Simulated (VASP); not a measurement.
Level of theory: PBE GGA, VASP's PBE PAW potentials (set 64) (plane waves; VASP).

A VASP calculation is set up with these files.

**POSCAR**
```
B31N31O
1
    7.2488848260     0.0000000000     0.0000000000
    0.0000000000     7.2488848260     0.0000000000
   -0.0000000000    -0.0000000000     7.2488848260
B N O
31 31 1
Direct
  0.5051650000   0.0064810000   0.0051060000
  0.7490380000   0.2486490000   0.0003140000
  0.7536090000   0.0029370000   0.2516550000
  0.0000000000   0.0000000000   0.0000000000
  0.2440660000   0.2461930000  -0.0014710000
  0.4934820000   0.4979490000  -0.0016460000
  0.7500000000   0.7500000000   0.0000000000
  0.2540880000  -0.0064730000   0.2493840000
  0.7517570000   0.4960620000   0.2451720000
  0.5060810000   0.0061320000   0.4982670000
  0.7495970000   0.2432070000   0.4940230000
  0.7500000000   0.0000000000   0.7500000000
  0.0000000000   0.5000000000   0.0000000000
  0.2500000000   0.7500000000   0.0000000000
  0.0000000000   0.2500000000   0.2500000000
  0.2536430000   0.5042410000   0.2472150000
  0.5000000000   0.7500000000   0.2500000000
  0.0000000000   0.0000000000   0.5000000000
  0.2500080000   0.2494790000   0.4930950000
  0.5014580000   0.4996120000   0.4980510000
  0.7500000000   0.7500000000   0.5000000000
  0.2500000000   0.0000000000   0.7500000000
  0.5000000000   0.2500000000   0.7500000000
  0.7500000000   0.5000000000   0.7500000000
  0.0000000000   0.7500000000   0.2500000000
  0.0000000000   0.5000000000   0.5000000000
  0.2500000000   0.7500000000   0.5000000000
  0.0000000000   0.2500000000   0.7500000000
  0.2500000000   0.5000000000   0.7500000000
  0.5000000000   0.7500000000   0.7500000000
  0.0000000000   0.7500000000   0.7500000000
  0.6254270000   0.1213030000   0.1182420000
  0.8747010000   0.3757660000   0.1256000000
  0.8739780000   0.1220830000   0.3815540000
  0.1316790000   0.1198530000   0.1225400000
  0.3804790000   0.3728630000   0.1317050000
  0.6286540000   0.6310690000   0.1225060000
  0.8750000000   0.8750000000   0.1250000000
  0.3790130000   0.1317580000   0.3761610000
  0.8750000000   0.6250000000   0.3750000000
  0.6263240000   0.1272400000   0.6251460000
  0.8750000000   0.3750000000   0.6250000000
  0.8750000000   0.1250000000   0.8750000000
  0.1250000000   0.6250000000   0.1250000000
  0.3750000000   0.8750000000   0.1250000000
  0.1205570000   0.3766560000   0.3758610000
  0.3699980000   0.6268730000   0.3681990000
  0.6250000000   0.8750000000   0.3750000000
  0.1250000000   0.1250000000   0.6250000000
  0.3817630000   0.3802230000   0.6210890000
  0.6250000000   0.6250000000   0.6250000000
  0.8750000000   0.8750000000   0.6250000000
  0.3750000000   0.1250000000   0.8750000000
  0.6250000000   0.3750000000   0.8750000000
  0.8750000000   0.6250000000   0.8750000000
  0.1250000000   0.8750000000   0.3750000000
  0.1250000000   0.6250000000   0.6250000000
  0.3750000000   0.8750000000   0.6250000000
  0.1250000000   0.3750000000   0.8750000000
  0.3750000000   0.6250000000   0.8750000000
  0.6250000000   0.8750000000   0.8750000000
  0.1250000000   0.8750000000   0.8750000000
  0.6186230000   0.3742590000   0.3706870000
```

KPOINTS:
```
Automatic mesh
0
Gamma
  1 1 1
```

### INCAR
```
# general
SYSTEM  = B31N31O
PREC    = Normal
ENCUT   = 400
LREAL   = Auto
LASPH   = T
ISYM    = 0
NELECT  = 255.0

# electronic loop
EDIFF   = 1E-5
NELM    = 100
NELMIN  = 4
ALGO    = Fast

# smearing
ISMEAR  = 0
SIGMA   = 0.05

# functional
GGA     = PE

# spin
ISPIN   = 2
MAGMOM  = 63*0.0476
NUPDOWN = 3

# ions
IBRION  = 2
NSW     = 70
ISIF    = 2
EDIFFG  = -0.03

# output
LWAVE   = T
LCHARG  = F
LORBIT  = 10
```

POTCAR, in this order: B N O (PBE.64 set). Program: vasp_gam.

What VASP printed:

### OUTCAR
```
 ion  position               nearest neighbor table
   1  0.505  0.006  0.005-  32 1.46  53 1.59  61 1.60  45 1.60
   2  0.749  0.249  0.000-  32 1.54  43 1.57  54 1.57  33 1.58
   3  0.754  0.003  0.252-  34 1.55  38 1.57  48 1.59  32 1.59
   4  0.000  0.000  0.000-  35 1.57  38 1.57  43 1.57  62 1.57
   5  0.244  0.246  0.999-  35 1.52  59 1.56  53 1.57  36 1.66
   6  0.493  0.498  0.998-  60 1.54  36 1.56  54 1.58  37 1.64
   7  0.750  0.750  0.000-  37 1.52  38 1.57  55 1.57  61 1.57
   8  0.254  0.994  0.249-  45 1.52  56 1.56  35 1.57  39 1.63
   9  0.752  0.496  0.245-  33 1.52  63 1.59  37 1.60  40 1.60
  10  0.506  0.006  0.498-  41 1.54  48 1.56  39 1.57  58 1.63
  11  0.750  0.243  0.494-  34 1.50  41 1.55  63 1.61  42 1.62
  12  0.750  0.000  0.750-  43 1.57  52 1.57  61 1.57  41 1.57
  13  0.000  0.500  0.000-  44 1.57  55 1.57  59 1.57  33 1.57
  14  0.250  0.750  0.000-  44 1.57  45 1.57  60 1.57  62 1.57
  15  0.000  0.250  0.250-  46 1.56  33 1.57  34 1.61  35 1.63
  16  0.254  0.504  0.247-  47 1.51  44 1.56  36 1.57  46 1.63
  17  0.500  0.750  0.250-  47 1.56  45 1.57  48 1.57  37 1.57
  18  0.000  0.000  0.500-  34 1.53  49 1.57  52 1.57  56 1.57
  19  0.250  0.249  0.493-  39 1.52  46 1.57  49 1.60  50 1.63
  20  0.501  0.500  0.498-  50 1.52  63 1.55  51 1.57  47 1.63
  21  0.750  0.750  0.500-  40 1.57  48 1.57  51 1.57  52 1.57
  22  0.250  0.000  0.750-  49 1.57  53 1.57  58 1.57  62 1.57
  23  0.500  0.250  0.750-  41 1.57  53 1.57  54 1.57  50 1.58
  24  0.750  0.500  0.750-  42 1.57  51 1.57  54 1.57  55 1.57
...
```

File OSZICAR:
```
...
RMM:   8    -0.529075642840E+03   -0.13731E-03   -0.32552E-03   644   0.128E-01    0.865E-02
RMM:   9    -0.529075651964E+03   -0.91233E-05   -0.56598E-04   652   0.556E-02    0.394E-02
RMM:  10    -0.529075653756E+03   -0.17926E-05   -0.12571E-04   573   0.241E-02    0.243E-02
RMM:  11    -0.529075656405E+03   -0.26491E-05   -0.67141E-05   580   0.185E-02
   2 F= -.52907566E+03 E0= -.52907566E+03  d E =-.560967E+00  mag=     3.0000
       N       E                     dE             d eps       ncg     rms          rms(c)
DAV:   1    -0.530075617761E+03   -0.99996E+00   -0.20115E+02   688   0.391E+01    0.361E+00
RMM:   2    -0.530359950550E+03   -0.28433E+00   -0.40981E+00   640   0.549E+00    0.169E+00
RMM:   3    -0.530377737467E+03   -0.17787E-01   -0.52686E-01   643   0.194E+00    0.124E+00
RMM:   4    -0.530369145058E+03    0.85924E-02   -0.90703E-02   645   0.741E-01    0.825E-01
RMM:   5    -0.530370275838E+03   -0.11308E-02   -0.23577E-02   640   0.400E-01    0.310E-01
RMM:   6    -0.530370528916E+03   -0.25308E-03   -0.54570E-03   645   0.172E-01    0.136E-01
RMM:   7    -0.530370507245E+03    0.21671E-04   -0.20021E-03   644   0.913E-02    0.757E-02
RMM:   8    -0.530370505281E+03    0.19635E-05   -0.33991E-04   653   0.425E-02    0.411E-02
RMM:   9    -0.530370504458E+03    0.82371E-06   -0.99108E-05   562   0.202E-02
   3 F= -.53037050E+03 E0= -.53037050E+03  d E =-.185581E+01  mag=     3.0000
       N       E                     dE             d eps       ncg     rms          rms(c)
DAV:   1    -0.530404901897E+03   -0.34397E-01   -0.16146E+02   688   0.335E+01    0.263E+00
RMM:   2    -0.530595051146E+03   -0.19015E+00   -0.25639E+00   640   0.427E+00    0.130E+00
RMM:   3    -0.530610753969E+03   -0.15703E-01   -0.32782E-01   641   0.152E+00    0.793E-01
RMM:   4    -0.530610591819E+03    0.16215E-03   -0.76852E-02   643   0.647E-01    0.422E-01
RMM:   5    -0.530612443914E+03   -0.18521E-02   -0.12675E-02   647   0.277E-01    0.204E-01
RMM:   6    -0.530612657897E+03   -0.21398E-03   -0.27190E-03   645   0.120E-01    0.925E-02
RMM:   7    -0.530612716453E+03   -0.58557E-04   -0.73305E-04   669   0.561E-02    0.404E-02
RMM:   8    -0.530612725389E+03   -0.89352E-05   -0.13527E-04   604   0.244E-02    0.190E-02
RMM:   9    -0.530612729059E+03   -0.36703E-05   -0.31044E-05   433   0.122E-02
   4 F= -.53061273E+03 E0= -.53061273E+03  d E =-.242225E+00  mag=     3.0000
       N       E                     dE             d eps       ncg     rms          rms(c)
DAV:   1    -0.530652437734E+03   -0.39712E-01   -0.15238E+01   736   0.103E+01    0.808E-01
RMM:   2    -0.530669381805E+03   -0.16944E-01   -0.24223E-01   640   0.130E+00    0.404E-01
RMM:   3    -0.530670919991E+03   -0.15382E-02   -0.30467E-02   641   0.464E-01    0.264E-01
RMM:   4    -0.530670803081E+03    0.11691E-03   -0.66921E-03   646   0.189E-01    0.156E-01
RMM:   5    -0.530670936072E+03   -0.13299E-03   -0.11202E-03   644   0.857E-02    0.691E-02
RMM:   6    -0.530670961110E+03   -0.25039E-04   -0.27122E-04   643   0.372E-02    0.306E-02
RMM:   7    -0.530670965553E+03   -0.44425E-05   -0.74854E-05   497   0.176E-02
   5 F= -.53067097E+03 E0= -.53067097E+03  d E =-.300461E+00  mag=     3.0000
       N       E                     dE             d eps       ncg     rms          rms(c)
DAV:   1    -0.530696870485E+03   -0.25909E-01   -0.33089E+01   656   0.154E+01    0.117E+00
RMM:   2    -0.530736752878E+03   -0.39882E-01   -0.53543E-01   640   0.196E+00    0.587E-01
RMM:   3    -0.530738908703E+03   -0.21558E-02   -0.64753E-02   641   0.689E-01    0.341E-01
RMM:   4    -0.530739046907E+03   -0.13820E-03   -0.14295E-02   646   0.286E-01    0.182E-01
RMM:   5    -0.530739496313E+03   -0.44941E-03   -0.22881E-03   645   0.124E-01    0.900E-02
RMM:   6    -0.530739525269E+03   -0.28956E-04   -0.57836E-04   661   0.524E-02    0.443E-02
RMM:   7    -0.530739537670E+03   -0.12400E-04   -0.13798E-04   630   0.261E-02    0.231E-02
RMM:   8    -0.530739535939E+03    0.17305E-05   -0.30713E-05   438   0.124E-02
   6 F= -.53073954E+03 E0= -.53073954E+03  d E =-.685704E-01  mag=     3.0000
       N       E                     dE             d eps       ncg     rms          rms(c)
DAV:   1    -0.530744767080E+03   -0.52294E-02   -0.19166E+00   752   0.372E+00    0.290E-01
RMM:   2    -0.530747060142E+03   -0.22931E-02   -0.31172E-02   640   0.472E-01    0.142E-01
RMM:   3    -0.530747183518E+03   -0.12338E-03   -0.37137E-03   642   0.166E-01    0.856E-02
RMM:   4    -0.530747180812E+03    0.27063E-05   -0.79986E-04   646   0.678E-02    0.487E-02
RMM:   5    -0.530747206292E+03   -0.25480E-04   -0.13647E-04   629   0.303E-02    0.230E-02
RMM:   6    -0.530747208410E+03   -0.21183E-05   -0.34396E-05   449   0.128E-02
   7 F= -.53074721E+03 E0= -.53074721E+03  d E =-.762429E-01  mag=     3.0000
       N       E                     dE             d eps       ncg     rms          rms(c)
DAV:   1    -0.530753864883E+03   -0.66586E-02   -0.62982E+00   704   0.694E+00    0.538E-01
RMM:   2    -0.530761314390E+03   -0.74495E-02   -0.11205E-01   640   0.921E-01    0.265E-01
RMM:   3    -0.530761585285E+03   -0.27090E-03   -0.13949E-02   642   0.322E-01    0.154E-01
RMM:   4    -0.530761555330E+03    0.29955E-04   -0.28356E-03   645   0.130E-01    0.865E-02
RMM:   5    -0.530761650771E+03   -0.95441E-04   -0.48263E-04   647   0.595E-02    0.396E-02
RMM:   6    -0.530761656612E+03   -0.58408E-05   -0.13450E-04   624   0.262E-02    0.211E-02
RMM:   7    -0.530761659648E+03   -0.30361E-05   -0.24521E-05   431   0.116E-02
   8 F= -.53076166E+03 E0= -.53076166E+03  d E =-.144512E-01  mag=     3.0000
       N       E                     dE             d eps       ncg     rms          rms(c)
DAV:   1    -0.530763294114E+03   -0.16375E-02   -0.44988E-01   736   0.186E+00    0.144E-01
RMM:   2    -0.530763823382E+03   -0.52927E-03   -0.80437E-03   640   0.246E-01    0.703E-02
RMM:   3    -0.530763839999E+03   -0.16616E-04   -0.98525E-04   641   0.857E-02    0.413E-02
RMM:   4    -0.530763835977E+03    0.40218E-05   -0.20273E-04   645   0.346E-02    0.235E-02
RMM:   5    -0.530763842661E+03   -0.66836E-05   -0.34606E-05   451   0.157E-02
   9 F= -.53076384E+03 E0= -.53076384E+03  d E =-.166343E-01  mag=     3.0000
       N       E                     dE             d eps       ncg     rms          rms(c)
DAV:   1    -0.530765306114E+03   -0.14701E-02   -0.83223E-01   720   0.261E+00    0.197E-01
RMM:   2    -0.530766247336E+03   -0.94122E-03   -0.15531E-02   640   0.346E-01    0.985E-02
RMM:   3    -0.530766286695E+03   -0.39359E-04   -0.21120E-03   643   0.121E-01    0.605E-02
RMM:   4    -0.530766274569E+03    0.12126E-04   -0.40686E-04   646   0.485E-02    0.324E-02
RMM:   5    -0.530766284866E+03   -0.10297E-04   -0.74967E-05   565   0.227E-02    0.147E-02
RMM:   6    -0.530766285492E+03   -0.62635E-06   -0.22605E-05   425   0.102E-02
  10 F= -.53076629E+03 E0= -.53076629E+03  d E =-.244283E-02  mag=     3.0000
       N       E                     dE             d eps       ncg     rms          rms(c)
DAV:   1    -0.530766569835E+03   -0.28497E-03   -0.57323E-02   768   0.685E-01    0.516E-02
RMM:   2    -0.530766630150E+03   -0.60316E-04   -0.10679E-03   640   0.906E-02    0.255E-02
RMM:   3    -0.530766632486E+03   -0.23358E-05   -0.14620E-04   643   0.319E-02    0.156E-02
RMM:   4    -0.530766631416E+03    0.10702E-05   -0.28111E-05   423   0.128E-02
  11 F= -.53076663E+03 E0= -.53076663E+03  d E =-.278876E-02  mag=     3.0000
       N       E                     dE             d eps       ncg     rms          rms(c)
DAV:   1    -0.530767222425E+03   -0.58994E-03   -0.16800E-01   704   0.117E+00    0.811E-02
RMM:   2    -0.530767406845E+03   -0.18442E-03   -0.27264E-03   640   0.145E-01    0.417E-02
RMM:   3    -0.530767413325E+03   -0.64806E-05   -0.37414E-04   643   0.516E-02    0.239E-02
RMM:   4    -0.530767413035E+03    0.29043E-06   -0.79872E-05   588   0.211E-02
  12 F= -.53076741E+03 E0= -.53076741E+03  d E =-.781619E-03  mag=     3.0000
```

**OUTCAR**
```
------------------------ aborting loop because EDIFF is reached ----------------------------------------
  FORCE on cell =-STRESS in cart. coord.  units (eV):
  Direction    XX          YY          ZZ          XY          YZ          ZX
  --------------------------------------------------------------------------------------
  Total        3.3140016      3.2724086      3.2615658      2.4769948      2.4854335      2.4870110
  in kB       13.9395803     13.7646291     13.7190211     10.4189051     10.4544006     10.4610359
  external PRESSURE =      13.8077435 kB  Pullay stress =       0.0000000 kB
  volume of cell :      380.90
      direct lattice vectors                 reciprocal lattice vectors
     7.248884826  0.000000000  0.000000000     0.137952254  0.000000000  0.000000000
     0.000000000  7.248884826  0.000000000     0.000000000  0.137952254  0.000000000
     0.000000000  0.000000000  7.248884826     0.000000000  0.000000000  0.137952254
  FREE ENERGIE OF THE ION-ELECTRON SYSTEM (eV)
  ---------------------------------------------------
  free  energy   TOTEN  =      -530.7674130350 eV

  energy  without entropy=     -530.7674130350  energy(sigma->0) =     -530.76741303

 total charge

# of ion       s       p       d       tot
------------------------------------------
    1        0.677   1.379   0.000   2.056
    2        0.676   1.369   0.000   2.045
    3        0.676   1.369   0.000   2.045
    4        0.673   1.363   0.000   2.036
    5        0.677   1.378   0.000   2.056
    6        0.676   1.369   0.000   2.045
    7        0.671   1.355   0.000   2.025
    8        0.677   1.378   0.000   2.056
    9        0.667   1.336   0.000   2.003
   10        0.676   1.369   0.000   2.045
   11        0.667   1.336   0.000   2.004
   12        0.671   1.355   0.000   2.026
   13        0.671   1.355   0.000   2.026
   14        0.673   1.363   0.000   2.036
   15        0.672   1.364   0.000   2.036
   16        0.676   1.369   0.000   2.045
   17        0.672   1.363   0.000   2.035
   18        0.671   1.355   0.000   2.026
   19        0.676   1.369   0.000   2.045
   20        0.667   1.336   0.000   2.003
   21        0.672   1.361   0.000   2.033
   22        0.673   1.363   0.000   2.036
   23        0.672   1.363   0.000   2.035
   24        0.672   1.361   0.000   2.033
   25        0.679   1.377   0.000   2.057
   26        0.672   1.361   0.000   2.033
   27        0.671   1.355   0.000   2.026
   28        0.679   1.377   0.000   2.056
   29        0.671   1.355   0.000   2.025
   30        0.679   1.377   0.000   2.056
   31        0.671   1.357   0.000   2.027
   32        1.248   2.628   0.000   3.876
   33        1.223   2.717   0.000   3.940
   34        1.223   2.717   0.000   3.940
   35        1.224   2.718   0.000   3.942
   36        1.248   2.628   0.000   3.876
   37        1.223   2.717   0.000   3.940
   38        1.228   2.700   0.000   3.928
   39        1.248   2.628   0.000   3.876
   40        1.227   2.724   0.000   3.952
   41        1.223   2.717   0.000   3.940
   42        1.227   2.725   0.000   3.952
   43        1.228   2.700   0.000   3.928
   44        1.228   2.700   0.000   3.929
   45        1.224   2.719   0.000   3.942
   46        1.233   2.698   0.000   3.931
   47        1.223   2.717   0.000   3.940
   48        1.233   2.698   0.000   3.931
   49        1.228   2.700   0.000   3.928
   50        1.223   2.717   0.000   3.940
   51        1.227   2.725   0.000   3.952
   52        1.226   2.719   0.000   3.945
   53        1.224   2.718   0.000   3.942
   54        1.233   2.698   0.000   3.931
   55        1.226   2.719   0.000   3.945
   56        1.237   2.685   0.000   3.922
   57        1.226   2.720   0.000   3.946
   58        1.228   2.700   0.000   3.928
   59        1.237   2.685   0.000   3.921
   60        1.228   2.700   0.000   3.928
   61        1.237   2.684   0.000   3.921
   62        1.234   2.695   0.000   3.929
   63        1.578   3.655   0.000   5.234
--------------------------------------------------
tot         60.579 129.609   0.000 190.188

 magnetization (x)

# of ion       s       p       d       tot
------------------------------------------
    1       -0.002  -0.001   0.000  -0.003
    2       -0.002   0.001   0.000  -0.001
    3       -0.002   0.001   0.000  -0.001
    4       -0.000   0.005   0.000   0.004
    5       -0.002  -0.001   0.000  -0.003
    6       -0.002   0.001   0.000  -0.001
    7       -0.000   0.006   0.000   0.006
    8       -0.002  -0.001   0.000  -0.003
    9        0.001   0.017   0.000   0.018
   10       -0.002   0.001   0.000  -0.001
   11        0.001   0.017   0.000   0.018
   12       -0.000   0.006   0.000   0.006
   13       -0.000   0.006   0.000   0.006
   14       -0.000   0.005   0.000   0.005
   15        0.000   0.006   0.000   0.006
   16       -0.002   0.001   0.000  -0.001
   17        0.000   0.006   0.000   0.006
   18       -0.000   0.006   0.000   0.006
...
```
(Selected blocks of OUTCAR.)

CONTCAR:
```
B31N31O
   1.00000000000000
     7.2488848260000003    0.0000000000000000    0.0000000000000000
     0.0000000000000000    7.2488848260000003    0.0000000000000000
     0.0000000000000000    0.0000000000000000    7.2488848260000003
  B               N               O
    31    31     1
Direct
     0.4995717606723130    0.0018515962388888    0.0012797079629610
     0.7481033248747812    0.2490573401896895    0.0022173144148708
     0.7481362018078758    0.0027053815754302    0.2485670506409988
     0.9997054685663147    0.0008528516939431    0.0003937541685821
     0.2521616401988311    0.2492044866819040    0.0013069660584894
     0.4993008761122902    0.4977630540472802    0.0022540815691438
     0.7512536663765532    0.7485190683540444    0.0007873912551988
     0.2522580369974988    0.0018456191644503    0.2486358011214619
     0.7538237329597722    0.5035094791166451    0.2486796121359732
     0.4994496145277893    0.0029039448743590    0.4971561059845313
     0.7538505833481094    0.2492388795599075    0.5029804077939887
     0.7512647221819608    0.0013239704948347    0.7480205430424953
     0.9988313139948944    0.5008553680676621    0.0007665361711070
     0.2512859245309858    0.7493398973846670    0.0003926908372126
     0.9997238626209164    0.2490012421891052    0.2485136404332954
     0.2529732168288736    0.4978098026759465    0.2485411850799753
     0.4993459431957946    0.7494120193635055    0.2485064036265019
     0.9989503773870505    0.0013594630035651    0.5003957889043134
     0.2531407430201676    0.2492110526736082    0.4971598621739086
     0.4994457829702756    0.5036079378444485    0.5029382510929046
     0.7515047703869934    0.7497099496834030    0.5006601913706338
     0.2513352299721504    0.0009708361245684    0.7487947077815943
     0.4993386771335713    0.2491390977833580    0.7488160653114307
     0.7514140489001633    0.5012131462226456    0.7490900854038182
     0.9997839792381542    0.7493988380645249    0.2490830230658663
     0.9999255496199222    0.5012322916990871    0.5007360790795632
     0.2515996614596071    0.7486297680913342    0.5004090248517155
     0.9997370093646313    0.2496261825830581    0.7488577633183910
     0.2516057942478376    0.5009595533986514    0.7479753616639072
     0.4998660355547789    0.7494830154486770    0.7488383475700832
     0.9993777601103745    0.7490497027651919    0.7485307797048485
     0.6345759085524506    0.1133722132725239    0.1128866148728282
     0.8738206094073627    0.3746820324253767    0.1261117893056435
     0.8738790055378868    0.1266838587689121    0.3741941452021522
     0.1248823632712967    0.1249204659109080    0.1244400044475137
     0.3637056631102361    0.3841613437127877    0.1129316509956248
     0.6249805374200196    0.6234394139340946    0.1261615760641693
     0.8762270877260844    0.8738202021009199    0.1238276580566292
     0.3638913395435589    0.1136467945924026    0.3834886375729196
     0.8763502276664026    0.6260806762205054    0.3747308161318950
     0.6250799578584226    0.1267589157465922    0.6229511733546642
     0.8763058166317900    0.3752550503145142    0.6255253622892676
     0.8762504959973543    0.1243288224997020    0.8733410839917215
     0.1241850870969606    0.6259101484310751    0.1237940111791654
     0.3753038948283601    0.8745999204856469    0.1243792241982997
     0.1255508583175571    0.3749259384426782    0.3742995792692456
     0.3769698258794138    0.6235942675021922    0.3741522321392224
     0.6252546466198130    0.8753390154076899    0.3743015698245726
     0.1242594948794666    0.1244290350469318    0.6252957681875732
     0.3769978831416795    0.3747630838661687    0.6228745800399472
     0.6255705433161947    0.6260888584162568    0.6254950295478683
     0.8751479527549927    0.8752156922897224    0.6242673115088950
     0.3753075169125786    0.1249853141889645    0.8740581895213347
     0.6251309015750224    0.3748829386516853    0.8747272605004263
     0.8750967635168675    0.6247634017203600    0.8746056895998188
     0.1236964779717226    0.8733417150697893    0.3749564144322978
     0.1253983659060041    0.6248540008903890    0.6243083520218813
     0.3746689463966917    0.8740352365281099    0.6252975149385136
     0.1235876104269726    0.3754807798000942    0.8727803740843841
     0.3746284206226246    0.6259032032415046    0.8733363794999580
     0.6258465362152223    0.8733641774936186    0.8727919999762956
     0.1251714656173391    0.8748491822062571    0.8743197737828227
     0.6374004861204090    0.3871544637632438    0.3865387098726607
```

At this cut-off the stress carries a Pulay error, which pulls relaxed volumes low. The cell is charged, with a uniform compensating background. The supercell is sampled at Γ alone, which is coarse: total energies, pressure and levels can be off, energies of defects by several tenths of an eV.

The cell is a supercell with a defect, built from BN (zinc blende): O_N-vac_B, charge -1. NUPDOWN = 3 holds it in a quartet, which is an excited state: the highest filled spin-up level (11.15 eV) lies above the lowest empty spin-down level (8.27 eV). The energy and geometry are those of this forced state, not of the ground state, which should be a doublet.
